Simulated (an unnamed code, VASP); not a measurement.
**Cu4H: VASP beside the unnamed code**

One calculation is typed for both programs; each brings its own data sets. How far apart do they land? The structure shown is the start of the unnamed-code relaxation below; VASP solves that cell, so the two are compared at the walk's first step.

Program: the unnamed code. Level of theory: plane waves, with VASP 6.6.1 beside it; PBE. Results are calculated unless marked as measured.

**1. Starting point**

The cell holds 5 atoms: 4 Cu and 1 H. Its edges and angles: a = 2.566 Å, b = 2.566 Å, c = 21.867 Å, α = 90.0°, β = 90.0°, γ = 60.0°. It derives from Cu. Vacuum lies along c.

**2. The unnamed code: relaxation, PBE**

The unnamed code runs on its PAW soft_1 files.

The two programs are compared at the cell with which this relaxation starts, whose forces are those of its first step.

input.yaml reads:

```yaml
crystal:
  lattice:
    - [2.5661472057, 0.0, 0.0]
    - [1.2830736028, 2.2223446645, 0.0]
    - [0.0, 0.0, 21.8669573316]
  atoms:
    - { symbol: Cu, position: [0.0, 0.0, 0.342896] }
    - { symbol: Cu, position: [0.333333, 0.333333, 0.438714] }
    - { symbol: Cu, position: [0.666667, 0.666667, 0.534532] }
    - { symbol: Cu, position: [0.0, 0.0, 0.63035] }
    - { symbol: H, position: [0.333333, 0.333333, 0.657104] }
  periodic: [true, true, false]
kpoints:
  mp_grid: { grid: [12, 12, 1] }
hamiltonian:
  xc: pbe
  pseudopotentials: { kind: paw, paw: { folder: soft_1 } }
scf:
  occupations: { method: methfessel_paxton, width: 0.15 }
output:
  forces: true
  eigenvalues: true
relax:
  adjacent_minimum: "off"
  f_tol: 0.003
  max_steps: 120
  constraints: [{ sites: [0, 1] }]
```

Command:

```
$ dft run input.yaml --threads 8 --pin off --max-ram 20480MiB --backend cpu --events-out ev --progress --plain --runs-dir out
```

Numbers of over 12 decimals in the logs are rounded to 6 here.

The log of the run:

```text
Warning: crystal.periodic: the lattice vector that does not repeat stood 0.000° off the slab's normal, 21.867 Å along it as the deck builds it. The run solves the slab on a vector along the normal, 37.542 Å long, with every atom where it was (on the deck's vector they left 15.00 Å outside them, and the widest stretch free of ions among them is 2.10 Å). A fractional position that the run reports is one of the run's ce [...]
[...]
iter 10 did not close the SCF: its close was put off until two iterations running show no level that it waits for move by more than its bar (scf_convergence_deferred on its scf_iter line)
SCF iter  10: F=-26515.760694 eV  HF=-26515.760694 eV  |F-HF|=1.52e-7  |Δ(HF+E_count)|=   7.87e-7  S|Δr|=    0.00e0  Δρ=8.70e-6  dr2=5.64e-7  ethr=9.86e-10  ⟨swp⟩=16.1  Hψ=4483  notcnv=0
iter 11 did not close the SCF: its close was put off until two iterations running show no level that it waits for move by more than its bar (scf_convergence_deferred on its scf_iter line)
SCF iter  11: F=-26515.760694 eV  HF=-26515.760694 eV  |F-HF|=1.42e-7  |Δ(HF+E_count)|=   3.06e-7  S|Δr|=    0.00e0  Δρ=6.41e-6  dr2=2.55e-7  ethr=7.33e-10  ⟨swp⟩=5.9  Hψ=3322  notcnv=0
SCF iter  12: F=-26515.760694 eV  HF=-26515.760694 eV  |F-HF|=1.61e-7  |Δ(HF+E_count)|=   1.85e-7  S|Δr|=    0.00e0  Δρ=2.29e-6  dr2=3.96e-8  ethr=3.32e-10  ⟨swp⟩=5.9  Hψ=3093  notcnv=0
SCF 4 converged in 12 iterations: F = -26515.760694 eV  dr2 = 3.96e-8
relax step   4: F+E_penalty+E_count = -26515.76069420 eV  Δ(F+E_penalty+E_count) = -1.325e-3 eV  max|allowed force component| = 2.334e-2 eV/Å  Δτ_max = 0.0405 Å  (12 SCF iters, dr2 threshold 7.59e-7 eV, accepted)
[...]
relax step   5: F+E_penalty+E_count = -26515.76084237 eV  Δ(F+E_penalty+E_count) = -1.482e-4 eV  max|allowed force component| = 1.193e-3 eV/Å  Δτ_max = 0.0112 Å  (12 SCF iters, dr2 threshold 3.40e-8 eV, accepted)
[...]
relax step   6: F+E_penalty+E_count = -26515.76084237 eV  Δ(F+E_penalty+E_count) = +9.095e-11 eV  max|allowed force component| = 1.190e-3 eV/Å  Δτ_max = 0.0000 Å  (2 SCF iters, accepted)
SCF converged after 2 iterations
Stability not checked: this state was not tested for a lower state beside it, because cold or Methfessel-Paxton smearing, or corrected tetrahedra, fill the levels in a way that the test cannot read (fill_not_monotonic; see scf.lower_state_search)
Free energy (F): -26515.760842 eV
Harris-Foulkes:  -26515.760842 eV  (|F-HF|=4.76e-9)
Internal energy: -26515.749558 eV  (E = F + TS)
E sigma→0 (E₀):  -26515.758021 eV
Entropy (-TS):   -0.011285 eV (-2.257 meV/atom)
Fermi energy:    -4.867520 eV
--- Per-component energies (eV) ---
  E_band       = -3089.021399
  E_kinetic    = 1057.593747
  E_local      = -638469.781052  (includes V_loc(G=0)·N_el)
  E_nonlocal   = 3561.394691
  E_hartree    = 317047.096508
  E_xc         = -283.231891
  E_vxc        = -365.607244  (∫ρ·V_xc dr)
  E_paw        = -7260.902648  (= ΣΔE_a)
  E_vpaw       = -2966.808478  (= ΣTr[D̂ρ^β])
  E_aug_tail   = 0.003108  (compensation charges beyond the density's cutoff)
  E_ewald      = 297832.077978
  E_smearing   = -0.011285  (= −TS)
  E_closure    = 0.000000  (closes the sum)
  Σ components = -26515.760842   (vs F -26515.760842, Δ=0.00e0)
--- Forces (eV/Å), atoms counted from 1 ---
  atom   1  Cu     0.00000000    -0.00000000     0.03768939
  atom   2  Cu    -0.00000000    -0.00000000    -0.03491576
  atom   3  Cu    -0.00000000    -0.00000000    -0.00118986
  atom   4  Cu     0.00000000    -0.00000000    -0.00096596
  atom   5  H      0.00000000     0.00000000    -0.00061829
  max |Σ_I F_I| component: 4.77e-7 eV/Å
--- Band table (eV; the first three rows and the last of 19) ---
  k-point 0: bands = ["-117.8525", "-117.3806", "-117.3365", "-117.0489", "-75.2123", "-75.2123", "-75.1554", "-74.7498", "-74.7216", "-74.7216", "-74.6842", "-74.6726", "-74.6726", "-74.4050", "-74.4050", "-74.3788", "-14.5473", "-13.3570", "-11.6465", "-10.1040", "-8.4592", "-8.2321", "-8.2321", "-8.1166", "-7.7952", "-7.7592", "-7.7592", "-7.7203", "-7.7203", "-7.4144", "-7.4144", "-7.3854", "-7.2971", "-7.2971", "-6.9419", "-6.9419", "-6.6970", "-6.6970", "-6.3987", "-6.3987", "-5.4150", "-0.9136 (-0.9141°)", "-0.3459 (-0.3526°)", "0.3159", "0.6770", "1.1794", "2.0411"]
  k-point 1: bands = ["-117.8518", "-117.3800", "-117.3360", "-117.0483", "-75.2176", "-75.2136", "-75.1547", "-74.7488", "-74.7271", "-74.7230", "-74.6841", "-74.6774", "-74.6739", "-74.4102", "-74.4064", "-74.3782", "-14.3408", "-13.1464", "-11.4580", "-9.9435", "-8.5281", "-8.2983", "-8.1647", "-8.1555", "-7.8407", "-7.8045", "-7.7956", "-7.6853", "-7.6681", "-7.5569", "-7.4324", "-7.3676", "-7.2930", "-7.1936", "-6.9556", "-6.9227", "-6.6958", "-6.6753", "-6.3984", "-6.3496", "-4.8992", "-0.7419 (-0.7423°)", "-0.1439 (-0.1504°)", "0.5108", "0.8815", "1.3761", "2.2445"]
  k-point 2: bands = ["-117.8502", "-117.3783", "-117.3344", "-117.0467", "-75.2322", "-75.2173", "-75.1528", "-74.7467", "-74.7411", "-74.7267", "-74.6917", "-74.6829", "-74.6774", "-74.4243", "-74.4099", "-74.3768", "-13.7430", "-12.5360", "-10.9369", "-9.5240", "-8.7530", "-8.3575", "-8.3110", "-8.0843", "-7.9435", "-7.9395", "-7.7999", "-7.6227", "-7.5773", "-7.4881", "-7.4766", "-7.3534", "-7.1897", "-7.1528", "-7.0036", "-6.9379", "-6.6985", "-6.6622", "-6.3977", "-5.6932", "-3.8790", "-0.2304 (-0.2305°)", "0.4637 (0.4578°)", "1.1024", "1.4967", "1.9738", "2.8536"]
  k-point 18: bands = ["-117.8423", "-117.3703", "-117.3269", "-117.0390", "-75.2690", "-75.2676", "-75.1438", "-74.7787", "-74.7778", "-74.7413", "-74.7263", "-74.7122", "-74.6845", "-74.4597", "-74.4592", "-74.3698", "-10.6770", "-8.8700", "-8.7858", "-8.6751", "-8.6721", "-8.5580", "-8.4841", "-8.3606", "-8.3327", "-8.2205", "-7.8678", "-7.4863", "-7.4397", "-7.3353", "-7.1897", "-6.9930", "-6.9216", "-6.5897", "-6.4819", "-6.4746", "-4.1082", "-1.5167", "-1.3350", "-1.0109", "-0.8242", "-0.1829", "0.0118", "1.3668", "1.5766", "3.0937", "3.6484"]
  ° read free of the cell's end (the report's vacuum.weakly_bound_levels)
--- Relaxed structure (6 steps of the walk, 6 accepted, 0 SCFs on fresh bases) ---
  F+E_penalty+E_count = -26515.76084237 eV   max|allowed force component| = 1.190e-3 eV/Å
  cell:  # Å, volume = 214.0943 Å³
    - [2.566145, 2.8867564417719038e-11, 0.0]
    - [1.283072, 2.222347, 0.0]
    - [0.0, 0.0, 37.541546]
  atoms:
    - { symbol: Cu, position: [-7.03141240106006e-17, -1.1842367635562373e-17, 0.199728] }
    - { symbol: Cu, position: [0.333333, 0.333333, 0.255539] }
    - { symbol: Cu, position: [0.666667, 0.666667, 0.311292] }
    - { symbol: Cu, position: [-7.031412401062978e-17, -9.594902930350261e-18, 0.369559] }
    - { symbol: H, position: [0.333333, 0.333333, 0.392126] }
```

Elapsed: 24 s, on 8 threads of Intel Xeon at 2.70GHz, shared host; peak memory 0.83 GiB.

The column dr2 measures how far the density is from self-consistency, as an energy; F and HF (Harris–Foulkes) agree once it is small.

**3. VASP: single point, PBE, start cell, pair 1**

The same cell, functional, mesh and smearing now go to VASP, with its own data sets.

Lines of VASP's logs that name or quote its potential files are left out.

INCAR reads:

```
SYSTEM = Cu4H
PREC = Accurate
ENCUT = 520
EDIFF = 1E-06
NELM = 120
ISMEAR = 1
SIGMA = 0.15
LREAL = .FALSE.
ALGO = Normal
GGA = PE
NBANDS = 28
LASPH = .TRUE.
LORBIT = 11
LWAVE = .FALSE.
LCHARG = .FALSE.
ISIF = 2
LDIPOL = .TRUE.
IDIPOL = 3
DIPOL = 0.5 0.5 0.524
LVHAR = .TRUE.
GGA_COMPAT = .FALSE.
NELMDL = -8
KPAR = 4
```

POSCAR reads:

```
Cu4H
1.0
    2.5661472057      0.0000000000      0.0000000000
    1.2830736028      2.2223446645      0.0000000000
    0.0000000000      0.0000000000     21.8669573316
Cu H
4 1
Direct
    0.9999992753      0.0000002003      0.3428959908
    0.3333326086      0.3333335336      0.4387139854
    0.6666659419      0.6666668669      0.5345319800
    0.9999992753      0.0000002003      0.6303500204
    0.3333326086      0.3333335336      0.6571039940
```

KPOINTS reads:

```
Automatic mesh
0
Gamma
12 12 1
0 0 0
```

Potentials, in the order of the species: Cu and H (PBE family, release 64).

Command:

```
$ mpirun -np 4 vasp_std
```

The log of the run:

```text
[banner, memory and clock lines left out]
running    4 mpi-ranks, on    1 nodes
 distrk:  each k-point on    1 cores,    4 groups
 distr:  one band on    1 cores,    1 groups

 POSCAR found type information on POSCAR CuH
 POSCAR found :  2 types and       5 ions
 LDA part: xc-table for (Slater+PW92), standard interpolation
 POSCAR, INCAR and KPOINTS ok, starting setup
 FFT: planning ... GRIDC
 FFT: planning ... GRID_SOFT
 FFT: planning ... GRID
 WAVECAR not read
 entering main loop
       N       E                     dE             d eps       ncg     rms          rms(c)
DAV:   1     0.373733585293E+03    0.37373E+03   -0.19968E+04  1064   0.204E+03
DAV:   2     0.112993963681E+02   -0.36243E+03   -0.35138E+03  1068   0.392E+02
DAV:   3    -0.201664448010E+02   -0.31466E+02   -0.30033E+02  1224   0.168E+02
DAV:   4    -0.212755545254E+02   -0.11091E+01   -0.11021E+01  1176   0.379E+01
DAV:   5    -0.213094946351E+02   -0.33940E-01   -0.33922E-01  1284   0.516E+00
DAV:   6    -0.213112653966E+02   -0.17708E-02   -0.17707E-02  1380   0.105E+00
DAV:   7    -0.213113416473E+02   -0.76251E-04   -0.76250E-04  1384   0.188E-01
DAV:   8    -0.213113452008E+02   -0.35535E-05   -0.35535E-05  1068   0.346E-02    0.160E+01
DAV:   9    -0.191490072507E+02    0.21623E+01   -0.43678E+01  1160   0.143E+02    0.875E+00
DAV:  10    -0.175912215593E+02    0.15578E+01   -0.10257E+01  1344   0.962E+01    0.378E+00
DAV:  11    -0.174008115511E+02    0.19041E+00   -0.51413E+00  1548   0.842E+01    0.189E+00
DAV:  12    -0.173318079094E+02    0.69004E-01   -0.91467E-01  1604   0.325E+01    0.163E+00
DAV:  13    -0.173060517360E+02    0.25756E-01   -0.23573E-01  1616   0.202E+01    0.876E-01
DAV:  14    -0.172933303783E+02    0.12721E-01   -0.65595E-02  1600   0.785E+00    0.391E-01
[...]
DAV:  22    -0.172902017009E+02   -0.70039E-04   -0.23045E-05  1568   0.147E-01    0.108E-02
DAV:  23    -0.172902304091E+02   -0.28708E-04   -0.26548E-05  1384   0.206E-01    0.175E-02
DAV:  24    -0.172902467832E+02   -0.16374E-04   -0.48129E-06  1028   0.717E-02    0.835E-03
DAV:  25    -0.172902788603E+02   -0.32077E-04   -0.46662E-06   948   0.597E-02    0.213E-03
DAV:  26    -0.172902928131E+02   -0.13953E-04   -0.18988E-06   832   0.273E-02    0.223E-03
DAV:  27    -0.172903043408E+02   -0.11528E-04   -0.23396E-06   804   0.254E-02    0.195E-03
DAV:  28    -0.172903055126E+02   -0.11718E-05   -0.38931E-07   720   0.233E-02    0.102E-03
DAV:  29    -0.172903058287E+02   -0.31613E-06   -0.15876E-07   636   0.116E-02
   1 F= -.17290306E+02 E0= -.17287200E+02  d E =-.931874E-02
```

From OUTCAR (step 3):

```text
ion  position               nearest neighbor table
   1  1.000  0.000  0.343-   2 2.57   2 2.57   2 2.57
   2  0.333  0.333  0.439-   3 2.57   1 2.57   3 2.57   1 2.57   1 2.57   3 2.57
   3  0.667  0.667  0.535-   2 2.57   4 2.57   2 2.57   2 2.57   4 2.57   4 2.57
   4  1.000  0.000  0.630-   5 1.59   5 1.59   5 1.59   3 2.57   3 2.57   3 2.57
   5  0.333  0.333  0.657-   4 1.59   4 1.59   4 1.59

  LATTYP: Found a hexagonal cell.
 ALAT       =     2.5661437368
 C/A-ratio  =     8.5213298919

 Subroutine GETGRP returns: Found  6 space group operations
 (whereof  6 operations were pure point group operations)

The static configuration has the point symmetry C_3v.

 Found     19 irreducible k-points:

   k-points           NKPTS =     19   k-points in BZ     NKDIM =     19   number of bands    NBANDS=     28

   dimension x,y,z NGX =    20 NGY =   20 NGZ =  168
   dimension x,y,z NGXF=    40 NGYF=   40 NGZF=  336

   ENCUT  =  520.0 eV  38.22 Ry    6.18 a.u.   4.77  4.77 40.66*2*pi/ulx,y,z

   NELECT =      45.0000    total number of electrons

 k-points in reciprocal lattice and weights: Automatic mesh
   0.00000000  0.00000000  0.00000000       0.007
   0.08333333 -0.00000000  0.00000000       0.042
   0.16666667 -0.00000000  0.00000000       0.042
   0.25000000 -0.00000000  0.00000000       0.042
   0.33333333 -0.00000000  0.00000000       0.042
   0.41666667 -0.00000000  0.00000000       0.042
   0.50000000 -0.00000000  0.00000000       0.021
   0.16666667  0.08333333  0.00000000       0.042
   0.25000000  0.08333333  0.00000000       0.083
[...]
-0.41666667  0.25000000  0.00000000       0.083
  -0.33333333  0.33333333  0.00000000       0.014

 dipolmoment           0.000000      0.000000     -0.004078 electrons x Angstroem

 average (electrostatic) potential at core
       1 -70.8152       2 -71.1259       3 -71.1018       4 -71.7547       5 -37.8326

 E-fermi :   0.1082

 k-point     1 :       0.0000    0.0000    0.0000
  band No.  band energies     occupation
    ...
     21      -1.7735      2.00000
     22      -1.7735      2.00000
     23      -1.4708      2.00000
     24      -1.4708      2.00000
     25      -0.3876      2.00003
     26       4.1186      0.00000
     27       4.4960      0.00000
     28       5.5993      0.00000

 k-point     2 :       0.0833   -0.0000    0.0000
  band No.  band energies     occupation
    ...
     21      -1.7722      2.00000
     22      -1.7286      2.00000
     23      -1.4704      2.00000
     24      -1.3379      2.00000
     25       0.1393      0.65714
     26       4.2985      0.00000
     27       4.6982      0.00000
     28       5.8045      0.00000

 k-point     3 :       0.1667   -0.0000    0.0000
  band No.  band energies     occupation
    ...
     20      -2.0043      2.00000
     21      -1.7736      2.00000
     22      -1.6863      2.00000
     23      -1.4695      2.00000
     24      -0.6053      2.00000
     25       1.2087     -0.00000
     26       4.8310      0.00000
     27       5.3085      0.00000
     28       6.4150      0.00000

  Total        1.5623660      1.5623603      1.5820068     -0.0000000      0.0000000     -0.0000000
  in kB       20.0729873     20.0729150     20.3253296     -0.0000000      0.0000000     -0.0000000
  external PRESSURE =      20.1570773 kB  Pullay stress =       0.0000000 kB

  energy-cutoff  :      520.00
  volume of cell :      124.70
      direct lattice vectors                 reciprocal lattice vectors
     2.566147206  0.000000000  0.000000000     0.389689258 -0.224987603  0.000000000
     1.283073603  2.222344665  0.000000000     0.000000000  0.449975207  0.000000000
     0.000000000  0.000000000 21.866957332     0.000000000  0.000000000  0.045731099

 POSITION                                       TOTAL-FORCE (eV/Angst)
 -----------------------------------------------------------------------------------
      2.56615      0.00000      7.49809         0.000000     -0.000000      0.012948
      1.28307      0.74078      9.59334         0.000000     -0.000000     -0.024646
      2.56615      1.48156     11.68859        -0.000000      0.000000     -0.464270
      2.56615      0.00000     13.78384        -0.000000     -0.000000     -0.600416
      1.28307      0.74078     14.36886         0.000000     -0.000000      1.076385
 -----------------------------------------------------------------------------------
    total drift:                                0.000762     -0.000204      0.000632

  FREE ENERGIE OF THE ION-ELECTRON SYSTEM (eV)
  ---------------------------------------------------
  free  energy   TOTEN  =       -17.2903058287 eV

  energy  without entropy=      -17.2809870918  energy(sigma->0) =      -17.28719958

 vacuum level on the upper side and lower side of the slab         4.810         4.939

 total charge
# of ion       s       p       d       tot
------------------------------------------
    1        0.453   0.285   9.183   9.921
    2        0.439   0.365   9.181   9.985
    3        0.452   0.369   9.181  10.002
    4        0.445   0.529   9.191  10.165
    5        0.578   0.032   0.000   0.610
--------------------------------------------------
tot          2.367   1.579  36.737  40.682

[... 3 further parts left out ...]
```

The run ends at a pressure of 2.02 GPa, with forces up to 1.1 eV/Å.

**4. Side by side**

Known differences besides the potentials themselves: the unnamed code cuts the interaction across the vacuum, VASP repeats the sheet with a dipole correction (LDIPOL); the data sets hold 77 valence electrons in the unnamed code (on its PAW soft_1 files) and 45 in VASP; the unnamed code takes its cutoff from its data sets, VASP runs at 520 eV. Total energies have different zeros and are not compared.

Forces (eV/Å; atoms numbered as in POSCAR):

| atom | unnamed code x, y, z | VASP x, y, z |
| --- | --- | --- |
| Cu1 | 0.000, 0.000, 0.034 | 0.000, 0.000, 0.013 |
| Cu2 | 0.000, 0.000, -0.023 | 0.000, 0.000, -0.025 |
| Cu3 | 0.000, 0.000, -0.471 | 0.000, 0.000, -0.464 |
| Cu4 | 0.000, 0.000, -0.613 | 0.000, 0.000, -0.600 |
| H5 | 0.000, 0.000, 1.073 | 0.000, 0.000, 1.076 |

The forces differ by 6.6 meV/Å r.m.s., which is 1.9 % of the r.m.s. force of 0.340 eV/Å (both taken over all components). Where the cell holds vacuum, a pressure given here is an average over it and none of the material.

**5. The unnamed code: relaxation, PBE**

The two programs are compared at the cell with which this relaxation starts, whose forces are those of its first step. This pair takes another composition, Cu8H, with 9 atoms.

The structure compared here is the start of the unnamed-code relaxation; VASP solves that cell, so the two are compared at the walk's first step.

input.yaml reads:

```yaml
crystal:
  lattice:
    - [5.1322944113, 0.0, 0.0]
    - [1.2830736028, 2.2223446645, 0.0]
    - [0.0, 0.0, 21.8669573316]
  atoms:
    - { symbol: Cu, position: [0.0, 0.0, 0.342896] }
    - { symbol: Cu, position: [0.5, 0.0, 0.342896] }
    - { symbol: Cu, position: [0.166667, 0.333333, 0.438714] }
    - { symbol: Cu, position: [0.666667, 0.333333, 0.438714] }
    - { symbol: Cu, position: [0.833333, 0.666667, 0.534532] }
    - { symbol: Cu, position: [0.333333, 0.666667, 0.534532] }
    - { symbol: Cu, position: [0.0, 0.0, 0.63035] }
    - { symbol: Cu, position: [0.5, 0.0, 0.63035] }
    - { symbol: H, position: [0.166667, 0.333333, 0.657104] }
  periodic: [true, true, false]
kpoints:
  mp_grid: { grid: [6, 12, 1] }
hamiltonian:
  xc: pbe
  pseudopotentials: { kind: paw, paw: { folder: soft_1 } }
scf:
  occupations: { method: methfessel_paxton, width: 0.15 }
output:
  forces: true
  eigenvalues: true
relax:
  adjacent_minimum: "off"
  f_tol: 0.003
  max_steps: 120
  constraints: [{ sites: [0, 1, 2, 3] }]
```

Command:

```
$ dft run input.yaml --threads 8 --pin off --max-ram 20480MiB --backend cpu --events-out ev --progress --plain --runs-dir out
```

The log of the run:

```text
[...]
Warning: crystal.lattice, of which some number shows no typed digit to judge by, misses the space group found at crystal.symmetry.tolerance 1.0e-5 by more than rounding, which is why this is a warning: the operation that it misses by the most changes a squared length by the fraction 3.12e-6, and from 1e-6 on that is taken for a strain and not for rounding. The run uses the lattice that is a stretch of the typed one,  [...]
[...]
atoms:
    - { symbol: Cu, position: [0.0, 0.0, 0.199728] }
    - { symbol: Cu, position: [0.5, 0.0, 0.199728] }
    - { symbol: Cu, position: [0.166667, 0.333333, 0.255539] }
    - { symbol: Cu, position: [0.666667, 0.333333, 0.255539] }
    - { symbol: Cu, position: [0.832717, 0.667283, 0.312005] }
    - { symbol: Cu, position: [0.332812, 0.667188, 0.309778] }
    - { symbol: Cu, position: [-0.00349005, 0.00349005, 0.368656] }
    - { symbol: Cu, position: [0.495722, 0.00427792, 0.365442] }
    - { symbol: H, position: [0.167032, 0.332968, 0.391202] }
[key lines of the parts left out:]
SCF converged after 4 iterations
Free energy (F): -53015.602962 eV
Fermi energy:    -4.831912 eV
```

It took 2 min on 8 threads of Intel Xeon at 2.70GHz, shared host; peak memory 2.1 GiB.

(Part 1 of 2 ends here.)

[Lines on the potential files, build, host, timing and source positions are cut from VASP's logs without a mark.]

[Logs are printed without paths, hosts, clocks, repeated set-up lines and the standing remarks that a program may print on its own settings, such as how far it seeks lower states.]

[Hosts, paths, dates, database ids (printed as entryN), source tags and the programs' standing remarks are cut or masked in the printed files.]

[VASP runs that did not converge can be left out without a line of their own.]
